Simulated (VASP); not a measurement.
Set up this calculation in VASP 6.6.1, as the native input.

```yaml
Task: single point
Functional: BLYP
Potentials_or_basis: VASP PAW PBE potentials, release 64 (O, Ga_d, Au)
Cutoff: 520 eV
k_mesh: 7 × 7 × 2, shifted
Occupations: fermi-dirac, width 0.1 eV
Spin: no spin polarisation
Dipole_correction: no
Further_INCAR_settings: ALGO = Fast; EDIFF = 1e-07; NBANDS = 42
```

The structure of Ga2Au2O3 (a cell with a defect) lies in POSCAR:

```
Ga2Au2O3
1.0
    2.9803410000     -0.0106310000      0.0162220000
   -1.4993770000      2.6073910000     -0.0159960000
    0.0665550000     -0.0373580000     12.4388960000
O Ga Au
3 2 2
Direct
    0.3334000000      0.6661030000      0.0782630000
    0.6495030000      0.3392180000      0.5800700000
    0.3231840000      0.6591670000      0.4211610000
    0.0034610000      0.0178530000      0.0023660000
    0.0066260000      0.0016000000      0.4994340000
    0.3281980000      0.6609630000      0.2450940000
    0.6687530000      0.3680950000      0.7478070000
```

The cell was built by a generator and needn't be a form met in nature.

These files were run (other wordings do the same):

INCAR

```
SYSTEM = Ga2Au2O3
PREC = Accurate ; ENCUT = 520
EDIFF = 1E-7 ; ISMEAR = -1
SIGMA = 0.1 ; LREAL = .False.
LASPH = .True. ; NELM = 100
ALGO = Fast ; ISIF = 2
LWAVE = .False. ; LCHARG = .False.
GGA = B5 ; ALDAX = 1.0
AGGAX = 1.0 ; AGGAC = 1.0
ALDAC = 0.0 ; NBANDS = 42
```

KPOINTS

```
Automatic mesh
0
Gamma
  7 7 2
  0 0 0.5
```

Potentials or basis: VASP PAW PBE potentials, release 64 (O, Ga_d, Au).

Command:

```console
$ cat potpaw_PBE.64/O/POTCAR potpaw_PBE.64/Ga_d/POTCAR potpaw_PBE.64/Au/POTCAR > POTCAR
$ mpirun -np 1 vasp_std > vasp.out
```

Results of the run:

The pressure is 13.3 GPa and the largest force is 2.583 eV/Å. The band gap on the k mesh is none (metal or under the smearing width).

Caveat: the PAW data sets were made with another functional, which shifts forces and pressure a little.

Wall time 2.8 min on 1 thread of Intel(R) Xeon(R) 6975P-C (Granite Rapids) (shared host), peak memory 0.34 GiB.
